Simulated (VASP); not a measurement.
Computed with PBE GGA with D3 dispersion (Becke-Johnson damping), VASP's PBE PAW potentials (set 64) (plane waves; VASP).

Input for VASP

File KPOINTS:
```
K-points
0
gamma
 5 5 1
0 0 0
```

File POSCAR:
```
WSe2 on Ti
1
    5.6811260000     0.0000000000     0.0000000000
   -2.8405630000     4.9200000000     0.0000000000
    0.0000000000     0.0000000000    28.2636800000
Ti W Se
16 3 6
Direct
  0.3333330000   0.1666670000   0.2653580000
  0.3333330000   0.1666670000   0.4309420000
  0.1666670000   0.3333330000   0.3481500000
  0.1666670000   0.3333330000   0.5137340000
  0.3333330000   0.6666670000   0.2653580000
  0.3333330000   0.6666670000   0.4309420000
  0.1666670000   0.8333330000   0.3481500000
  0.1666670000   0.8333330000   0.5137340000
  0.8333330000   0.1666670000   0.2653580000
  0.8333330000   0.1666670000   0.4309420000
  0.6666670000   0.3333330000   0.3481500000
  0.6666670000   0.3333330000   0.5137340000
  0.8333330000   0.6666670000   0.2653580000
  0.8333330000   0.6666670000   0.4309420000
  0.6666670000   0.8333330000   0.3481500000
  0.6666670000   0.8333330000   0.5137340000
  0.3333330000   0.0000000000   0.6754900000
  0.6666670000   0.6666670000   0.6754900000
  1.0000000000   0.3333330000   0.6754900000
  0.3333330000   0.3333330000   0.7346420000
  0.3333330000   0.3333330000   0.6163390000
  0.6666670000   0.0000000000   0.7346420000
  0.6666670000   0.0000000000   0.6163390000
  0.0000000000   0.6666670000   0.7346420000
  1.0000000000   0.6666670000   0.6163390000
```

### INCAR
```
! general
SYSTEM  = WSe2 on Ti
PREC    = Normal
ENCUT   = 350
LREAL   = Auto   ! projection in real space or not
LASPH   = .TRUE.   ! aspherical one-centre terms
SYMPREC = 1E-4

! electronic loop
EDIFF   = 1E-5   ! SCF stop (eV)
NELM    = 100   ! most electronic steps
NELMIN  = 4
ALGO    = Normal   ! blocked Davidson
LMAXMIX = 6   ! l cut-off of mixed one-centre charges

! smearing
ISMEAR  = 1   ! Methfessel-Paxton
SIGMA   = 0.1   ! width (eV)

! functional
GGA     = PE   ! PBE
IVDW    = 12

! ions
IBRION  = 2   ! conjugate gradients
NSW     = 70   ! most ionic steps
ISIF    = 2
EDIFFG  = -0.03

! output
LWAVE   = .TRUE.
LCHARG  = .FALSE.

! other
LDIPOL  = .TRUE.
IDIPOL  = 3
DIPOL   = 0.5 0.5 0.5
```

POTCAR, in this order: Ti W Se (PBE.64 set). Program: vasp_std.

The run wrote:

File OSZICAR:
```
...
DAV:   4    -0.182931736142E+03    0.88348E-02   -0.93894E-02  1200   0.792E-01    0.436E-01
DAV:   5    -0.182928867754E+03    0.28684E-02   -0.20911E-02  1136   0.358E-01    0.188E-01
DAV:   6    -0.182928465454E+03    0.40230E-03   -0.85755E-03  1112   0.277E-01    0.141E-01
DAV:   7    -0.182928824597E+03   -0.35914E-03   -0.57020E-03  1176   0.215E-01    0.157E-01
DAV:   8    -0.182928208092E+03    0.61651E-03   -0.43673E-03  1184   0.203E-01    0.443E-02
DAV:   9    -0.182928289839E+03   -0.81747E-04   -0.10014E-03  1160   0.817E-02    0.534E-02
DAV:  10    -0.182928219510E+03    0.70329E-04   -0.63487E-04  1096   0.823E-02    0.215E-02
DAV:  11    -0.182928225923E+03   -0.64131E-05   -0.17871E-04  1056   0.350E-02    0.205E-02
DAV:  12    -0.182928217156E+03    0.87667E-05   -0.62903E-05   776   0.267E-02
  22 F= -.19574423E+03 E0= -.19574540E+03  d E =-.525640E-02
       N       E                     dE             d eps       ncg     rms          rms(c)
DAV:   1    -0.182926639649E+03    0.15863E-02   -0.31932E-01   720   0.169E+00    0.209E-01
DAV:   2    -0.182928481651E+03   -0.18420E-02   -0.20692E-02  1080   0.465E-01    0.298E-01
DAV:   3    -0.182932205966E+03   -0.37243E-02   -0.42964E-02  1112   0.570E-01    0.468E-01
DAV:   4    -0.182929495795E+03    0.27102E-02   -0.49960E-02  1192   0.579E-01    0.363E-01
DAV:   5    -0.182927274326E+03    0.22215E-02   -0.13746E-02  1104   0.282E-01    0.137E-01
DAV:   6    -0.182927094273E+03    0.18005E-03   -0.43315E-03  1104   0.187E-01    0.103E-01
DAV:   7    -0.182927178071E+03   -0.83798E-04   -0.24360E-03  1120   0.145E-01    0.996E-02
DAV:   8    -0.182926969346E+03    0.20873E-03   -0.18462E-03  1152   0.133E-01    0.324E-02
DAV:   9    -0.182926989112E+03   -0.19766E-04   -0.36190E-04  1120   0.514E-02    0.300E-02
DAV:  10    -0.182926969188E+03    0.19924E-04   -0.25918E-04  1024   0.525E-02    0.179E-02
DAV:  11    -0.182926970734E+03   -0.15454E-05   -0.88509E-05   944   0.254E-02
  23 F= -.19574537E+03 E0= -.19574659E+03  d E =-.639652E-02
       N       E                     dE             d eps       ncg     rms          rms(c)
DAV:   1    -0.182927466173E+03   -0.49698E-03   -0.32855E-01   720   0.165E+00    0.203E-01
DAV:   2    -0.182931954126E+03   -0.44880E-02   -0.38354E-02  1064   0.605E-01    0.460E-01
DAV:   3    -0.182936282525E+03   -0.43284E-02   -0.92843E-02  1208   0.772E-01    0.634E-01
DAV:   4    -0.182928401159E+03    0.78814E-02   -0.55470E-02  1136   0.607E-01    0.204E-01
DAV:   5    -0.182928163129E+03    0.23803E-03   -0.11172E-02  1104   0.326E-01    0.168E-01
DAV:   6    -0.182927586386E+03    0.57674E-03   -0.43406E-03  1056   0.194E-01    0.613E-02
DAV:   7    -0.182927770888E+03   -0.18450E-03   -0.21771E-03  1128   0.132E-01    0.103E-01
DAV:   8    -0.182927535897E+03    0.23499E-03   -0.14429E-03  1024   0.121E-01    0.281E-02
DAV:   9    -0.182927570482E+03   -0.34584E-04   -0.59018E-04  1200   0.616E-02    0.344E-02
DAV:  10    -0.182927533816E+03    0.36665E-04   -0.26766E-04  1024   0.515E-02    0.158E-02
DAV:  11    -0.182927534410E+03   -0.59344E-06   -0.56133E-05   792   0.199E-02
  24 F= -.19574872E+03 E0= -.19575025E+03  d E =-.334946E-02
       N       E                     dE             d eps       ncg     rms          rms(c)
DAV:   1    -0.182924743429E+03    0.27904E-02   -0.13540E+00   720   0.334E+00    0.414E-01
DAV:   2    -0.182938937451E+03   -0.14194E-01   -0.13675E-01  1064   0.118E+00    0.824E-01
DAV:   3    -0.182966677636E+03   -0.27740E-01   -0.39615E-01  1216   0.156E+00    0.138E+00
DAV:   4    -0.182928625270E+03    0.38052E-01   -0.25987E-01  1160   0.129E+00    0.419E-01
DAV:   5    -0.182927480158E+03    0.11451E-02   -0.44541E-02  1120   0.642E-01    0.342E-01
DAV:   6    -0.182925206972E+03    0.22732E-02   -0.18784E-02  1064   0.398E-01    0.129E-01
DAV:   7    -0.182925756311E+03   -0.54934E-03   -0.77947E-03  1040   0.247E-01    0.203E-01
DAV:   8    -0.182924981489E+03    0.77482E-03   -0.54058E-03  1000   0.223E-01    0.531E-02
DAV:   9    -0.182925129959E+03   -0.14847E-03   -0.21216E-03  1224   0.122E-01    0.749E-02
DAV:  10    -0.182924959342E+03    0.17062E-03   -0.11933E-03  1168   0.108E-01    0.294E-02
DAV:  11    -0.182924970801E+03   -0.11459E-04   -0.24708E-04  1096   0.370E-02    0.255E-02
DAV:  12    -0.182924953959E+03    0.16842E-04   -0.12238E-04   840   0.349E-02    0.780E-03
DAV:  13    -0.182924954905E+03   -0.94666E-06   -0.16856E-05   592   0.143E-02
  25 F= -.19575178E+03 E0= -.19575414E+03  d E =-.640656E-02
       N       E                     dE             d eps       ncg     rms          rms(c)
DAV:   1    -0.182924570455E+03    0.38350E-03   -0.54673E-01   720   0.216E+00    0.247E-01
DAV:   2    -0.182928351905E+03   -0.37814E-02   -0.45981E-02  1064   0.670E-01    0.460E-01
DAV:   3    -0.182927703966E+03    0.64794E-03   -0.50795E-02  1080   0.607E-01    0.394E-01
DAV:   4    -0.182929534214E+03   -0.18302E-02   -0.55801E-02  1240   0.616E-01    0.451E-01
DAV:   5    -0.182925333434E+03    0.42008E-02   -0.32671E-02  1224   0.524E-01    0.198E-01
DAV:   6    -0.182924558143E+03    0.77529E-03   -0.60408E-03  1080   0.219E-01    0.847E-02
DAV:   7    -0.182924828829E+03   -0.27069E-03   -0.37981E-03  1040   0.173E-01    0.139E-01
DAV:   8    -0.182924505788E+03    0.32304E-03   -0.22977E-03  1000   0.143E-01    0.444E-02
DAV:   9    -0.182924505241E+03    0.54684E-06   -0.96853E-04  1232   0.858E-02    0.414E-02
DAV:  10    -0.182924463493E+03    0.41748E-04   -0.29453E-04   944   0.560E-02    0.140E-02
DAV:  11    -0.182924462089E+03    0.14047E-05   -0.87305E-05   824   0.265E-02
  26 F= -.19575506E+03 E0= -.19575811E+03  d E =-.328500E-02
       N       E                     dE             d eps       ncg     rms          rms(c)
DAV:   1    -0.182922231563E+03    0.22319E-02   -0.37187E-01   720   0.178E+00    0.206E-01
DAV:   2    -0.182924767670E+03   -0.25361E-02   -0.31687E-02  1064   0.558E-01    0.380E-01
DAV:   3    -0.182923224490E+03    0.15432E-02   -0.28357E-02  1056   0.474E-01    0.234E-01
DAV:   4    -0.182926700157E+03   -0.34757E-02   -0.33109E-02  1168   0.467E-01    0.435E-01
DAV:   5    -0.182922887531E+03    0.38126E-02   -0.29454E-02  1224   0.482E-01    0.181E-01
DAV:   6    -0.182922198597E+03    0.68893E-03   -0.49083E-03  1056   0.197E-01    0.694E-02
DAV:   7    -0.182922365635E+03   -0.16704E-03   -0.25219E-03   976   0.136E-01    0.112E-01
DAV:   8    -0.182922159663E+03    0.20597E-03   -0.15767E-03   960   0.116E-01    0.318E-02
DAV:   9    -0.182922164816E+03   -0.51529E-05   -0.46629E-04  1016   0.615E-02    0.346E-02
DAV:  10    -0.182922141736E+03    0.23080E-04   -0.17660E-04   888   0.432E-02    0.982E-03
DAV:  11    -0.182922142961E+03   -0.12247E-05   -0.53332E-05   728   0.221E-02
  27 F= -.19575586E+03 E0= -.19575942E+03  d E =-.407966E-02
       N       E                     dE             d eps       ncg     rms          rms(c)
DAV:   1    -0.182919929628E+03    0.22121E-02   -0.37420E-01   720   0.183E+00    0.198E-01
DAV:   2    -0.182921500481E+03   -0.15709E-02   -0.19793E-02  1064   0.456E-01    0.250E-01
DAV:   3    -0.182930433892E+03   -0.89334E-02   -0.64590E-02  1168   0.676E-01    0.627E-01
DAV:   4    -0.182920959115E+03    0.94748E-02   -0.53702E-02  1232   0.637E-01    0.178E-01
DAV:   5    -0.182920754292E+03    0.20482E-03   -0.64977E-03  1112   0.213E-01    0.138E-01
DAV:   6    -0.182920506200E+03    0.24809E-03   -0.38961E-03  1072   0.178E-01    0.840E-02
DAV:   7    -0.182920610914E+03   -0.10471E-03   -0.21888E-03  1088   0.131E-01    0.104E-01
DAV:   8    -0.182920389359E+03    0.22155E-03   -0.13977E-03  1008   0.115E-01    0.230E-02
DAV:   9    -0.182920441510E+03   -0.52152E-04   -0.53475E-04  1216   0.603E-02    0.383E-02
DAV:  10    -0.182920388931E+03    0.52579E-04   -0.29614E-04  1056   0.565E-02    0.111E-02
DAV:  11    -0.182920391571E+03   -0.26401E-05   -0.61240E-05   776   0.196E-02
  28 F= -.19575729E+03 E0= -.19576124E+03  d E =-.143724E-02
```

File OUTCAR:
```
------------------------ aborting loop because EDIFF is reached ----------------------------------------
 Edisp (eV)  -12.83690
  FORCE on cell =-STRESS in cart. coord.  units (eV):
  Direction    XX          YY          ZZ          XY          YZ          ZX
  --------------------------------------------------------------------------------------
  Total       0.94255     0.94255    -1.15100     0.00000     0.00000    -0.00000
  in kB       1.91156     1.91156    -2.33431     0.00000     0.00000    -0.00000
  external pressure =        0.50 kB  Pullay stress =        0.00 kB
  volume of cell :      790.00
      direct lattice vectors                 reciprocal lattice vectors
     5.681126000  0.000000000  0.000000000     0.176021444  0.101626016  0.000000000
    -2.840563000  4.920000000  0.000000000     0.000000000  0.203252033  0.000000000
     0.000000000  0.000000000 28.263680000     0.000000000  0.000000000  0.035381097
 POSITION                                       TOTAL-FORCE (eV/Angst)
 -----------------------------------------------------------------------------------
      1.35053      0.77497      7.78673         0.000589      0.023117      0.017613
      1.42788      0.84006     12.34297         0.003168     -0.007203      0.007866
     -0.00839      1.64885     10.06330         0.017166     -0.006244     -0.006523
      0.01791      1.59690     14.63102        -0.010284     -0.007373      0.014024
     -0.00000      3.28000      7.93243        -0.000000      0.000000      0.001649
     -0.00000      3.28000     12.50001        -0.000000      0.000000      0.013042
     -1.40842      4.10284     10.06330        -0.013990     -0.011744     -0.006523
     -1.46656      4.10604     14.63102        -0.001243      0.012592      0.014024
      4.33471      0.78212      7.78673        -0.020314     -0.011048      0.017613
      4.23968      0.81655     12.34297         0.004654      0.006346      0.007866
      2.84057      1.64000      9.85873        -0.000000      0.000000      0.004566
      2.84057      1.64000     14.53760        -0.000000      0.000000     -0.010387
      2.83643      3.36292      7.78673         0.019725     -0.012068      0.017613
      2.85413      3.26340     12.34297        -0.007822      0.000858      0.007866
      1.41682      4.08831     10.06330        -0.003175      0.017988     -0.006523
      1.44866      4.13706     14.63102         0.011527     -0.005220      0.014024
     -0.96041      4.90470     18.76146         0.004700     -0.005462      0.012848
      1.88724      3.29939     18.76146        -0.007080     -0.001339      0.012848
     -0.92683      1.63591     18.76146         0.002381      0.006801      0.012848
      0.95965      1.64349     20.44094        -0.002260     -0.011059     -0.019852
      0.97873      1.64443     17.02622        -0.002283      0.005730     -0.028933
      3.77800      0.00934     20.44094         0.010707      0.003572     -0.019852
      3.76765      0.02539     17.02622        -0.003821     -0.004842     -0.028933
      3.78404      3.26717     20.44094        -0.008447      0.007487     -0.019852
      3.77532      3.25018     17.02622         0.006104     -0.000888     -0.028933
 -----------------------------------------------------------------------------------
    total drift:                                0.000019      0.000024      0.034497
  FREE ENERGIE OF THE ION-ELECTRON SYSTEM (eV)
  ---------------------------------------------------
  free  energy   TOTEN  =      -195.7572922940 eV

  energy  without entropy=     -195.7691454799  energy(sigma->0) =     -195.76124336

 reached required accuracy - stopping structural energy minimisation
```
(Selected blocks of OUTCAR.)

**CONTCAR**
```
WSe2 on Ti
   1.00000000000000
     5.6811259999999999    0.0000000000000000    0.0000000000000000
    -2.8405629999999999    4.9199999999999999    0.0000000000000000
     0.0000000000000000    0.0000000000000000   28.2636800000000008
  Ti              W               Se
    16     3     6
Direct
     0.3164797188566094    0.1575140527390179    0.2755029134907358
     0.3367082682496416    0.1707429946869818    0.4367078049148133
     0.1660893564646066    0.3351313080814496    0.3560504169230480
     0.1654388609708478    0.3245722800089005    0.5176614333869713
     0.3333330000000032    0.6666669999999968    0.2806582032014142
     0.3333330000000032    0.6666669999999968    0.4422641714974242
     0.1690429516168332    0.8339106435353933    0.3560504169230480
     0.1591344190380431    0.8345611390291521    0.5176614333869713
     0.8424859472609822    0.1589666661175819    0.2755029134907358
     0.8292570053130182    0.1659662735626501    0.4367078049148133
     0.6666669999999968    0.3333330000000032    0.3488125877526739
     0.6666669999999968    0.3333330000000032    0.5143563423435195
     0.8410333338824181    0.6835202811433906    0.2755029134907358
     0.8340337264373500    0.6632917317503585    0.4367078049148133
     0.6648686919185504    0.8309570483831669    0.3560504169230480
     0.6754277199910996    0.8408655809619572    0.5176614333869713
     0.3293918368028542    0.9968907567247579    0.6638009919997226
     0.6674989199219032    0.6706081631971457    0.6638009919997226
     0.0031092432752424    0.3325010800780966    0.6638009919997226
     0.3359408438222007    0.3340422567334463    0.7232227318557768
     0.3393934538135248    0.3342332326379940    0.6024062724972521
     0.6659577432665537    0.0018985870887544    0.7232227318557768
     0.6657667673620060    0.0051602211755309    0.6024062724972521
     0.9981014129112454    0.6640591561777994    0.7232227318557768
     0.9948397788244691    0.6606065461864752    0.6024062724972521
```

The cell is a stack of two materials on one in-plane lattice, which was held fixed. It fits WSe2, so the hcp Ti slab is compressed in-plane: its Ti–Ti spacing starts at 2.84 Å, clearly shorter than in bulk Ti. The energy and the relaxed positions are those of this strained slab.
